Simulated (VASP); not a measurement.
All values below come from PBE GGA, VASP's PBE PAW potentials (set 64) (plane waves; VASP 6.6.1).

A VASP calculation is set up with these files.

### POSCAR
```
Ga37N35
1
    4.8683178924    -8.4321738171     0.0000000000
    4.8683178924     8.4321738171     0.0000000000
    0.0000000000     0.0000000000    10.5562839808
Ga N
37 35
Direct
  0.2217209096   0.1106557034   0.2465875726
  0.1094027390   0.2211517751   0.0022346507
  0.2156667821   0.1080723417   0.7537508092
  0.1086445617   0.2207789268   0.5026877251
  0.2217097540   0.4440557130   0.2464741613
  0.1117614649   0.5565017602   0.0022378719
  0.2155686345   0.4405111786   0.7535985926
  0.1121323007   0.5572050706   0.5001978931
  0.2221498009   0.7774823944   0.2494312006
  0.1120620666   0.8883755963   0.0022829432
  0.2226680130   0.7777802442   0.7520202159
  0.1126147450   0.8884704292   0.5004143232
  0.5556603340   0.1107302941   0.2464559209
  0.4387224854   0.2107145508   0.9895198538
  0.5595544106   0.1081445929   0.7537892311
  0.4259742172   0.1846856422   0.5207134968
  0.5550798912   0.4441688759   0.1768692924
  0.4386654898   0.5615088780   0.9893604764
  0.5585854879   0.4459161199   0.4007523729
  0.5557316974   0.4446479294   0.7548849673
  0.4253719855   0.5742954304   0.5206447425
  0.5557652852   0.7780087280   0.2464433486
  0.4436699223   0.8884618200   0.0022031537
  0.5597583229   0.7847278721   0.7536456342
  0.4433078272   0.8882370421   0.5003191484
  0.8888346020   0.1110901052   0.2508109900
  0.7788942562   0.2213230942   0.0022698182
  0.8891664309   0.1112154451   0.7524570645
  0.7794172350   0.2211141058   0.5027506756
  0.8890493936   0.4442339580   0.2466326487
  0.7893793885   0.5615147047   0.9896542778
  0.8922713828   0.4407156679   0.7540231952
  0.8168195801   0.5752285175   0.5218328286
  0.8892576549   0.7781281613   0.2465866542
  0.7790143575   0.8909699712   0.0022787253
  0.8924618621   0.7850141275   0.7541783712
  0.7794766362   0.8916377761   0.5027241311
  0.2233426507   0.1130184653   0.4376464745
  0.1109396727   0.2219615805   0.1904266679
  0.2175451737   0.1085525338   0.9388680674
  0.1105372136   0.2217585838   0.6888543850
  0.2229413785   0.4433934287   0.4375363357
  0.1110925230   0.5556087423   0.1900647083
  0.2174499389   0.4419342668   0.9387193857
  0.1115819257   0.5560424528   0.6869927103
  0.2225064980   0.7778337408   0.4382041899
  0.1113091615   0.8885356330   0.1901678093
  0.2225286964   0.7777323957   0.9394379329
  0.1117842139   0.8886786474   0.6871089782
  0.5568236899   0.1130302034   0.4376083528
  0.4398542037   0.2131800798   0.1788297298
  0.5580697039   0.1087547339   0.9389648622
  0.4434176403   0.2196577197   0.6999280703
  0.4398705334   0.5598252192   0.1785522842
  0.5556022479   0.4444662805   0.9472566021
  0.4433044729   0.5571019104   0.6997644354
  0.5567912652   0.7769854794   0.4376568383
  0.4441534531   0.8885489934   0.1900768793
  0.5582669890   0.7827506173   0.9387998728
  0.4443420169   0.8887211484   0.6869848872
  0.8890955478   0.1111543511   0.4390417732
  0.7777702305   0.2221623421   0.1903961161
  0.8890792005   0.1112509047   0.9398878111
  0.7784239088   0.2219979266   0.6890025517
  0.8873565818   0.4436649396   0.4377402794
  0.7863453283   0.5598079174   0.1791042989
  0.8914095341   0.4421843057   0.9390610909
  0.7810834069   0.5573366887   0.7006130694
  0.8875938357   0.7772107027   0.4377045027
  0.7778740737   0.8888928076   0.1904588526
  0.8916696574   0.7827451975   0.9392447877
  0.7786355233   0.8898045158   0.6889214276
```

**KPOINTS**
```
Automatic mesh
0
Gamma
1 1 1
0 0 0
```

INCAR:
```
SYSTEM  =  Ga37N35
PREC  =  Normal; ENCUT  =  400; LREAL  =  Auto
LASPH  =  .TRUE.; ISYM  =  0; NELECT  =  283.0
EDIFF  =  1E-5; NELM  =  100; NELMIN  =  4
ALGO  =  Fast; LMAXMIX  =  4
ISMEAR  =  0; SIGMA  =  0.05
GGA  =  PE
ISPIN  =  2; MAGMOM  =  72*0.0139; NUPDOWN  =  1
IBRION  =  2; NSW  =  120; ISIF  =  2
EDIFFG  =  -0.03
LWAVE  =  .FALSE.; LCHARG  =  .FALSE.; LORBIT  =  10
```

POTCAR, in this order: Ga N (PBE.64 set). Program: vasp_gam.

The cell is charged, with a uniform compensating background. The supercell is sampled at Γ alone, which is coarse: total energies, pressure and levels can be off, energies of defects by several tenths of an eV.

Question: Predict the energy per atom (σ→0) after relaxation, with the cell moment held at 1 μB by NUPDOWN.

Answer: 
```yaml
energy per atom (σ→0): -6.022 eV/atom
```

File OSZICAR:
```
...
RMM:   4    -0.433615381056E+03    0.28347E-05   -0.17092E-05   447   0.943E-03
   7 F= -.43361538E+03 E0= -.43361538E+03  d E =-.609654E-03  mag=     1.0000
       N       E                     dE             d eps       ncg     rms          rms(c)
DAV:   1    -0.433615628497E+03   -0.24461E-03   -0.73275E-02   736   0.686E-01    0.522E-02
RMM:   2    -0.433615733929E+03   -0.10543E-03   -0.13747E-03   720   0.795E-02    0.238E-02
RMM:   3    -0.433615745498E+03   -0.11569E-04   -0.23228E-04   759   0.297E-02    0.173E-02
RMM:   4    -0.433615739760E+03    0.57374E-05   -0.31705E-05   509   0.123E-02
   8 F= -.43361574E+03 E0= -.43361574E+03  d E =-.358705E-03  mag=     1.0000
```

The cell is a supercell with a defect, built from GaN (wurtzite): Ga_N, charge +3.
